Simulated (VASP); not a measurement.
# Na3SF (R-3c) in VASP: single point with PBE

Aim: the single point of Na3SF with PBE.

Program: VASP 6.6.1. These are calculated values, not measurements. Logs are shortened: lines on timing, memory, paths and dates and some standing lists are left out, and cuts for length are marked.

## (1) The cell of the first run

It takes space group R-3c (No. 167, trigonal). The conventional cell has a = 6.418 Å, b = 6.418 Å, c = 15.102 Å, α = 90.00°, β = 90.00°, γ = 120.00°. Within 3.0 Å of Na (site symmetry 2) lie 2 F at 2.28 Å and 1 S at 2.79 Å. S (site symmetry 32) has 12 Na at 2.79 to 3.63 Å and 8 F at 3.78 to 3.91 Å within 4.0 Å. Within 3.0 Å of F (site symmetry -3) lie 6 Na at 2.28 Å.

## (2) Single point, PBE

Input file POSCAR:

```
Na3SF
1.0
    3.2091497146      1.8528034516      5.0340946232
   -3.2091497146      1.8528034516      5.0340946232
    0.0000000000     -3.7056069032      5.0340946232
Na S F
6 2 2
Direct
    0.8158096380      0.2500000000      0.6841903620
    0.6841903620      0.8158096380      0.2500000000
    0.2500000000      0.6841903620      0.8158096380
    0.1841903620      0.7500000000      0.3158096380
    0.3158096380      0.1841903620      0.7500000000
    0.7500000000      0.3158096380      0.1841903620
    0.7500000000      0.7500000000      0.7500000000
    0.2500000000      0.2500000000      0.2500000000
    0.5000000000      0.5000000000      0.5000000000
    0.0000000000      0.0000000000      0.0000000000
```

Input file INCAR.step1:

```
PREC = Accurate
ENCUT = 520
EDIFF = 1E-6
ISMEAR = 0
SIGMA = 0.02
LREAL = False
LASPH = True
NELM = 100
ALGO = Normal
ISIF = 2
LWAVE = False
LCHARG = True
GGA = PE
NBANDS = 45
```

Input file KPOINTS.step1:

```
Automatic mesh
0
Gamma
  6 6 6
```

Input file INCAR.step2:

```
PREC = Accurate
ENCUT = 520
EDIFF = 1E-6
ISMEAR = -5
SIGMA = 0.02
LREAL = False
LASPH = True
NELM = 100
ALGO = Normal
ISIF = 2
LWAVE = False
LCHARG = False
GGA = PE
LORBIT = 11
NBANDS = 45
NEDOS = 2001
ICHARG = 11
```

Input file KPOINTS.step2:

```
Automatic mesh
0
Gamma
  9 9 9
```

Potentials or basis: VASP PAW PBE potentials, release 64 (Na_pv, S, F).

Started as:

```bash
$ cat potpaw_PBE.64/Na_pv/POTCAR potpaw_PBE.64/S/POTCAR potpaw_PBE.64/F/POTCAR > POTCAR
$ cp INCAR.step1 INCAR
$ cp KPOINTS.step1 KPOINTS
$ mpirun -np 1 vasp_std > vasp.out
$ cp INCAR.step2 INCAR
$ cp KPOINTS.step2 KPOINTS
$ mpirun -np 1 vasp_std > vasp.out
```

OUTCAR:

```text
PREC = Accurate
   ENCUT = 520
   EDIFF = 1E-6
   ISMEAR = -5
   LREAL = False
   LASPH = True
   NELM = 100
   ISIF = 2
   GGA = PE
   LORBIT = 11
   ICHARG = 11

 ion  position               nearest neighbor table
   1  0.816  0.250  0.684-   9 2.28  10 2.28   8 2.79
   2  0.684  0.816  0.250-   9 2.28  10 2.28   8 2.79
   3  0.250  0.684  0.816-  10 2.28   9 2.28   8 2.79
   4  0.184  0.750  0.316-   9 2.28  10 2.28   7 2.79
   5  0.316  0.184  0.750-   9 2.28  10 2.28   7 2.79
   6  0.750  0.316  0.184-  10 2.28   9 2.28   7 2.79
   7  0.750  0.750  0.750-   5 2.79   4 2.79   6 2.79
   8  0.250  0.250  0.250-   2 2.79   1 2.79   3 2.79
   9  0.500  0.500  0.500-   1 2.28   4 2.28   3 2.28   6 2.28   5 2.28   2 2.28
  10  0.000  0.000  0.000-   3 2.28   6 2.28   4 2.28   1 2.28   5 2.28   2 2.28

  LATTYP: Found a trigonal (rhomboedric) cell.
 ALAT       =     6.2508904323
 COS(alpha) =     0.4728597484

  Lattice vectors:

 A1 = (   3.2091497146,   1.8528034516,   5.0340946232)
 A2 = (  -3.2091497146,   1.8528034516,   5.0340946232)
 A3 = (   0.0000000000,  -3.7056069032,   5.0340946232)

Analysis of symmetry for initial positions (statically):
=====================================================================
 Subroutine PRICEL returns:
 Original cell was already a primitive cell.

 Routine SETGRP: Setting up the symmetry group for a
 trigonal (rhombohedral) supercell.

 Subroutine GETGRP returns: Found 12 space group operations
 (whereof  6 operations were pure point group operations)
 out of a pool of 12 trial point group operations.

The static configuration has the point symmetry S_6 .
 The point group associated with its full space group is D_3d.

Analysis of symmetry for dynamics (positions and initial velocities):
=====================================================================
 Subroutine PRICEL returns:
 Original cell was already a primitive cell.

 Routine SETGRP: Setting up the symmetry group for a
 trigonal (rhombohedral) supercell.

 Subroutine GETGRP returns: Found 12 space group operations
 (whereof  6 operations were pure point group operations)
 out of a pool of 12 trial point group operations.

The dynamic configuration has the point symmetry S_6 .
 The point group associated with its full space group is D_3d.

 Subroutine INISYM returns: Found 12 space group operations
 (whereof  6 operations are pure point group operations),
 and found     1 'primitive' translations

----------------------------------------------------------------------------------------

                                     Primitive cell

  volume of cell :     179.5941

  direct lattice vectors                    reciprocal lattice vectors
     3.209149715  1.852803452  5.034094623     0.155804510  0.089953776  0.066215151
    -3.209149715  1.852803452  5.034094623    -0.155804510  0.089953776  0.066215151
     0.000000000 -3.705606903  5.034094623     0.000000000 -0.179907552  0.066215151

  length of vectors
     6.250890432  6.250890432  6.250890432     0.191705956  0.191705956  0.191705956

  position of ions in fractional coordinates (direct lattice)
     0.815809638  0.250000000  0.684190362
     0.684190362  0.815809638  0.250000000
     0.250000000  0.684190362  0.815809638
     0.184190362  0.750000000  0.315809638
     0.315809638  0.184190362  0.750000000
     0.750000000  0.315809638  0.184190362
     0.750000000  0.750000000  0.750000000
     0.250000000  0.250000000  0.250000000
     0.500000000  0.500000000  0.500000000
     0.000000000  0.000000000  0.000000000

  ion indices of the primitive-cell ions
   primitive index   ion index
                 1           1
                 2           2
                 3           3
                 4           4
                 5           5
                 6           6
                 7           7
                 8           8
                 9           9
                10          10

----------------------------------------------------------------------------------------

 KPOINTS: Automatic mesh

Automatic generation of k-mesh.
 Grid dimensions read from file:
 generate k-points for:    9    9    9

 Generating k-lattice:

  Cartesian coordinates                     Fractional coordinates (reciprocal lattice)
     0.017311612  0.009994864  0.007357239     0.111111111  0.000000000  0.000000000
    -0.017311612  0.009994864  0.007357239     0.000000000  0.111111111  0.000000000
     0.000000000 -0.019989728  0.007357239     0.000000000  0.000000000  0.111111111

  Length of vectors
     0.021300662  0.021300662  0.021300662

  Shift w.r.t. Gamma in fractional coordinates (k-lattice)
     0.000000000  0.000000000  0.000000000

 TETIRR: Found    369 inequivalent tetrahedra from     4374

 Subroutine IBZKPT returns following result:
 ===========================================

 Found     85 irreducible k-points:

 Following reciprocal coordinates:
            Coordinates               Weight
  0.000000  0.000000  0.000000      1.000000
  0.111111  0.000000  0.000000      6.000000
  0.222222 -0.000000  0.000000      6.000000
  0.333333  0.000000  0.000000      6.000000
  0.444444 -0.000000  0.000000      6.000000
  0.111111  0.111111  0.000000      6.000000
[... 16 lines left out ...]
 -0.333333  0.333333  0.000000      6.000000
  0.444444  0.444444  0.000000      6.000000
 [... further k-points ...]
   k-points           NKPTS =     85   k-points in BZ     NKDIM =     85   number of bands    NBANDS=     45
   number of dos      NEDOS =   2001   number of ions     NIONS =     10
   total plane-waves  NPLWV = 110592
   dimension x,y,z NGX =    48 NGY =   48 NGZ =   48
   dimension x,y,z NGXF=    96 NGYF=   96 NGZF=   96
   ions per type =               6   2   2
   NGX,Y,Z   is equivalent  to a cutoff of  12.77, 12.77, 12.77 a.u.
   NGXF,Y,Z  is equivalent  to a cutoff of  25.53, 25.53, 25.53 a.u.
 SYSTEM =  unknown system
   PREC   = accura    normal or accurate (medium, high low for compatibility)
   ISTART =      0    job   : 0-new  1-cont  2-samecut
   ICHARG =     11    charge: 1-file 2-atom 10-const
   ISPIN  =      1    spin polarized calculation?
   LNONCOLLINEAR =      F non collinear calculations
   LSORBIT =      F    spin-orbit coupling
   LASPH  =      T    aspherical Exc in radial PAW
   ENCUT  =  520.0 eV  38.22 Ry    6.18 a.u.  11.62 11.62 11.62*2*pi/ulx,y,z
   NELM   =    100;   NELMIN=  2; NELMDL=  0     # of ELM steps
   EDIFF  = 0.1E-05   stopping-criterion for ELM
   LREAL  =      F    real-space projection
   EDIFFG = 0.1E-04   stopping-criterion for IOM
   NSW    =      0    number of steps for IOM
   IBRION =     -1    ionic relax: 0-MD 1-quasi-New 2-CG
   NFREE  =      0    steps in history (QN), initial steepest desc. (CG)
   ISIF   =      2    stress and relaxation
   ISYM   =      2    0-nonsym 1-usesym 2-fastsym
   POTIM  = 0.5000    time-step for ionic-motion
   TEBEG  =    0.0;   TEEND  =   0.0 temperature during run
   PSTRESS=    0.0 pullay stress
   NELECT =      68.0000    total number of electrons
   NUPDOWN=      -1.0000    fix difference up-down
   EMIN   =  10.00;   EMAX   =-10.00  energy-range for DOS
   EFERMI =   0.00;   METHOD = LEGACY
   ISMEAR =    -5;   SIGMA  =   0.02  broadening in eV -4-tet -1-fermi 0-gaus
   EFERMI_NEDOS =   21; number of points for ismear=-14 and -15
   IALGO  =     38    algorithm
   IMIX   =      4    mixing-type and parameters
     AMIX     =   0.40;   BMIX     =  1.00
     AMIX_MAG =   1.60;   BMIX_MAG =  1.00
  volume/ion in A,a.u.               =      17.96       121.20
  Fermi-wavevector in a.u.,A,eV,Ry     =   1.184351  2.238099 19.084724  1.402688
  Thomas-Fermi vector in A             =   2.320567
   LORBIT       =     11    0 simple, 1 ext, 2 COOP (PROOUT), +10 PAW based schemes
   GGA     = PE    functional components
   LHFCALC =     F    Hartree Fock is set to
   AEXX    =    0.0000 exact exchange contribution
   IVDW    =     0    specifies the selected vdW correction
   LEPSILON=     F    determine dielectric tensor
   LRPA    =     F    only Hartree local field effects (RPA)
 non-spin polarized calculation
 Fermi weights with tetrahedron method with Bloechl corrections
  energy-cutoff  :      520.00
  volume of cell :      179.59
 maximum number of plane-waves:      4853

 number of electron      68.0000015 magnetization

 Free energy of the ion-electron system (eV)
  ---------------------------------------------------
  ext. energy  EPLUGINS =         0.00000000
  ---------------------------------------------------
  free energy    TOTEN  =       -36.55417607 eV

  energy without entropy =      -36.55417607  energy(sigma->0) =      -36.55417607

 E-fermi :   0.9647     XC(G=0):  -8.5245

 val. band max:        0.9576188320   @ k =  -0.4444   0.4444   0.0000
 cond. band min:       3.3443649888   @ k =   0.0000   0.0000   0.0000
 fundamental gap:      2.3867461568
 Fermi energy:         0.9647212917

 k-point     1 :       0.0000    0.0000    0.0000
  band No.  band energies     occupation
      1     -22.5722      2.00000
      2     -21.8456      2.00000
      3     -21.7510      2.00000
      4     -21.7510      2.00000
      5     -21.7264      2.00000
      6     -21.7264      2.00000
[... 37 lines left out ...]
     44      10.1803      0.00000
     45      10.8520      0.00000
[... 1063 lines left out ...]
      5     -21.7047      2.00000
      6     -21.6945      2.00000
[... 37 lines left out ...]
     44       9.3225      0.00000
     45       9.3964      0.00000

 [... further k-points ...]

------------------------ aborting loop because EDIFF is reached ----------------------------------------

  FORCE on cell =-STRESS in cart. coord.  units (eV):
  Direction    XX          YY          ZZ          XY          YZ          ZX
  --------------------------------------------------------------------------------------
  -------------------------------------------------------------------------------------
  Total       -0.0143216     -0.0143216     -0.0353903      0.0000000      0.0000000      0.0000000
  in kB       -0.1277645     -0.1277645     -0.3157206      0.0000000      0.0000000      0.0000000
  external PRESSURE =      -0.1904165 kB  Pullay stress =       0.0000000 kB

 VOLUME and BASIS-vectors are now :
 -----------------------------------------------------------------------------
  energy-cutoff  :      520.00
  volume of cell :      179.59
      direct lattice vectors                 reciprocal lattice vectors
     3.209149715  1.852803452  5.034094623     0.155804510  0.089953776  0.066215151
    -3.209149715  1.852803452  5.034094623    -0.155804510  0.089953776  0.066215151
     0.000000000 -3.705606903  5.034094623     0.000000000 -0.179907552  0.066215151

 POSITION                                       TOTAL-FORCE (eV/Angst)
 -----------------------------------------------------------------------------------
      1.81577     -0.56060      8.80967         0.000050      0.000087     -0.000000
     -0.42239      1.85280      8.80967        -0.000101     -0.000000      0.000000
     -1.39338     -1.29220      8.80967         0.000050     -0.000087     -0.000000
     -1.81577      0.56060      6.29262        -0.000050     -0.000087     -0.000000
      0.42239     -1.85280      6.29262         0.000101     -0.000000     -0.000000
      1.39338      1.29220      6.29262        -0.000050      0.000087     -0.000000
      0.00000      0.00000     11.32671         0.000000     -0.000000     -0.000000
      0.00000      0.00000      3.77557         0.000000     -0.000000     -0.000000
      0.00000      0.00000      7.55114        -0.000000     -0.000000     -0.000000
      0.00000      0.00000      0.00000         0.000000     -0.000000     -0.000000
 -----------------------------------------------------------------------------------
    total drift:                               -0.000000      0.000000     -0.000000

  FREE ENERGIE OF THE ION-ELECTRON SYSTEM (eV)
  ---------------------------------------------------
  free  energy   TOTEN  =       -36.5541760657 eV

  energy  without entropy=      -36.5541760657  energy(sigma->0) =      -36.55417607

 total charge

# of ion       s       p       d       tot
------------------------------------------
    1        0.057   5.987   0.000   6.044
    2        0.057   5.987   0.000   6.044
    3        0.057   5.987   0.000   6.044
    4        0.057   5.987   0.000   6.044
    5        0.057   5.987   0.000   6.044
    6        0.057   5.987   0.000   6.044
    7        1.313   2.399   0.000   3.712
    8        1.313   2.399   0.000   3.712
    9        1.731   4.383   0.000   6.115
   10        1.731   4.383   0.000   6.115
--------------------------------------------------
tot          6.430  49.487   0.000  55.917
```

Wall time 6.3 min (1 thread of Intel Xeon 6975P-C (Granite Rapids), shared host); peak memory 0.63 GiB.

What came out:

- Valence electrons inside the program's atomic spheres: Na 6.04; S 3.71; F 6.12
